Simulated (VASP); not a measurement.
Level of theory: r2SCAN+rVV10, VASP's PBE PAW potentials (set 64) (plane waves; VASP 6.6.1).

VASP ran on this input.

POSCAR:
```
Mg3Sb2
1
    2.2789621012    -3.9472783063     0.0000000000
    2.2789621012     3.9472783063    -0.0000000000
    0.0000000000     0.0000000000     7.2204710237
Mg Sb
3 2
Direct
  0.0000000000   0.0000000000   1.0000000000
  0.3333330000   0.6666670000   0.6335677298
  0.6666670000   0.3333330000   0.3664322702
  0.3333330000   0.6666670000   0.2276640168
  0.6666670000   0.3333330000   0.7723359832
```

### KPOINTS_OPT
```
k-points along high-symmetry lines
6
Line-mode
Reciprocal
  0.000000   0.000000   0.000000 ! GAMMA
  0.500000  -0.000000   0.000000 ! M

  0.500000  -0.000000   0.000000 ! M
  0.333333   0.333333   0.000000 ! K

  0.333333   0.333333   0.000000 ! K
  0.000000   0.000000   0.000000 ! GAMMA

  0.000000   0.000000   0.000000 ! GAMMA
  0.000000   0.000000   0.500000 ! A

  0.000000   0.000000   0.500000 ! A
  0.500000  -0.000000   0.500000 ! L

  0.500000  -0.000000   0.500000 ! L
  0.333333   0.333333   0.500000 ! H

  0.333333   0.333333   0.500000 ! H
  0.000000   0.000000   0.500000 ! A

  0.500000  -0.000000   0.500000 ! L
  0.500000  -0.000000   0.000000 ! M

  0.333333   0.333333   0.500000 ! H
  0.333333   0.333333   0.000000 ! K
```

**INCAR**
```
! general
SYSTEM    =  Mg3Sb2
PREC      =  Accurate
ENCUT     =  520
LREAL     =  .False.
LASPH     =  .True.

! electronic loop
EDIFF     =  1E-7
NELM      =  100
ALGO      =  Normal
LMAXMIX   =  4
LMIXTAU   =  .True.

! smearing
ISMEAR    =  -5

! functional
METAGGA   =  R2SCAN
LUSE_VDW  =  .True.
BPARAM    =  11.95
CPARAM    =  0.0093

! ions
ISIF      =  2

! output
LWAVE     =  .False.
LCHARG    =  .False.
LORBIT    =  11
NEDOS     =  601

! other
LEFG      =  .True.
```

### KPOINTS
```
Automatic mesh
0
Gamma
6 6 4
0 0 0
```

POTCAR, in this order: Mg Sb (PBE.64 set). Program: vasp_std.

What VASP printed:

**OSZICAR**
```
       N       E                     dE             d eps       ncg     rms          rms(c)
DAV:   1     0.299008787297E+01    0.29901E+01   -0.53848E+03   576   0.104E+03
DAV:   2    -0.625273182241E+02   -0.65517E+02   -0.60247E+02   688   0.151E+02
DAV:   3    -0.671912831361E+02   -0.46640E+01   -0.45239E+01   728   0.410E+01
DAV:   4    -0.672796112241E+02   -0.88328E-01   -0.88170E-01   696   0.614E+00
DAV:   5    -0.672809708719E+02   -0.13596E-02   -0.13595E-02   692   0.936E-01    0.413E+00
DAV:   6    -0.660829769670E+02    0.11980E+01   -0.98543E-01   620   0.559E+00    0.300E+00
DAV:   7    -0.652382930802E+02    0.84468E+00   -0.41386E-01   624   0.480E+00    0.154E+00
DAV:   8    -0.655368978059E+02   -0.29860E+00   -0.68859E-01   628   0.569E+00    0.680E-01
DAV:   9    -0.655062658844E+02    0.30632E-01   -0.70008E-02   596   0.240E+00    0.412E-01
DAV:  10    -0.654983325173E+02    0.79334E-02   -0.27555E-02   656   0.109E+00    0.147E-01
DAV:  11    -0.655381159594E+02   -0.39783E-01   -0.55965E-02   600   0.234E+00    0.403E-02
DAV:  12    -0.655383881254E+02   -0.27217E-03   -0.16555E-03   672   0.282E-01    0.764E-02
DAV:  13    -0.655384556216E+02   -0.67496E-04   -0.74661E-05   672   0.734E-02    0.975E-02
DAV:  14    -0.655381079426E+02    0.34768E-03   -0.10618E-03   612   0.322E-01    0.171E-02
DAV:  15    -0.655385158911E+02   -0.40795E-03   -0.12525E-03   600   0.331E-01    0.416E-02
DAV:  16    -0.655385908234E+02   -0.74932E-04   -0.11027E-04   616   0.106E-01    0.438E-02
DAV:  17    -0.655385980272E+02   -0.72037E-05   -0.99242E-06   672   0.392E-02    0.337E-02
DAV:  18    -0.655385896660E+02    0.83611E-05   -0.41114E-05   644   0.450E-02    0.150E-02
DAV:  19    -0.655385921077E+02   -0.24417E-05   -0.19177E-06   628   0.126E-02    0.110E-02
DAV:  20    -0.655385940391E+02   -0.19314E-05   -0.18656E-06   612   0.139E-02    0.824E-03
DAV:  21    -0.655385940593E+02   -0.20149E-07   -0.38795E-07   636   0.503E-03
   1 F= -.65538594E+02 E0= -.65538594E+02  d E =0.000000E+00
       N       E                     dE             ncg
       N       E                     dE             ncg
       N       E                     dE             ncg
```

### OUTCAR
```
------------------------ aborting loop because EDIFF is reached ----------------------------------------
  FORCE on cell =-STRESS in cart. coord.  units (eV):
  Direction    XX          YY          ZZ          XY          YZ          ZX
  --------------------------------------------------------------------------------------
  Total       -0.0280914     -0.0280914     -0.0416035      0.0000000     -0.0000000      0.0000000
  in kB       -0.3464609     -0.3464609     -0.5131101      0.0000000     -0.0000000      0.0000000
  external PRESSURE =      -0.4020106 kB  Pullay stress =       0.0000000 kB
  volume of cell :      129.91
      direct lattice vectors                 reciprocal lattice vectors
     2.278962101 -3.947278306  0.000000000     0.219398120 -0.126669558  0.000000000
     2.278962101  3.947278306  0.000000000     0.219398120  0.126669558  0.000000000
     0.000000000  0.000000000  7.220471024     0.000000000  0.000000000  0.138495120
 POSITION                                       TOTAL-FORCE (eV/Angst)
 -----------------------------------------------------------------------------------
      0.00000      0.00000      0.00000        -0.000000     -0.000000      0.000000
      2.27896      1.31576      4.57466        -0.000000     -0.000000     -0.009577
      2.27896     -1.31576      2.64581        -0.000000     -0.000000      0.009577
      2.27896      1.31576      1.64384         0.000000      0.000000      0.000983
      2.27896     -1.31576      5.57663        -0.000000     -0.000000     -0.000983
 -----------------------------------------------------------------------------------
    total drift:                                0.000000      0.000000      0.000000
  FREE ENERGIE OF THE ION-ELECTRON SYSTEM (eV)
  ---------------------------------------------------
  free  energy   TOTEN  =       -65.5385940593 eV

  energy  without entropy=      -65.5385940593  energy(sigma->0) =      -65.53859406

 total charge

# of ion       s       p       d       tot
------------------------------------------
    1        0.133   0.096   0.018   0.247
    2        0.169   0.135   0.023   0.326
    3        0.169   0.135   0.023   0.326
    4        1.093   1.462   0.012   2.566
    5        1.093   1.462   0.012   2.566
--------------------------------------------------
tot          2.655   3.288   0.088   6.031

 Electric field gradients after diagonalization (V/A^2)
 (convention: |V_zz| > |V_xx| > |V_yy|)
----------------------------------------------------------------------
 ion       V_xx      V_yy      V_zz     asymmetry (V_yy - V_xx)/ V_zz
----------------------------------------------------------------------
   1      -0.552    -0.552     1.103       0.000
   2      -0.740    -0.740     1.479       0.000
   3      -0.740    -0.740     1.479       0.000
   4     -19.170   -19.169    38.338       0.000
   5     -19.170   -19.169    38.338       0.000
```
(Selected blocks of OUTCAR.)

The compound is Mg3Sb2 in the a-la2o3 structure. It was relaxed first.
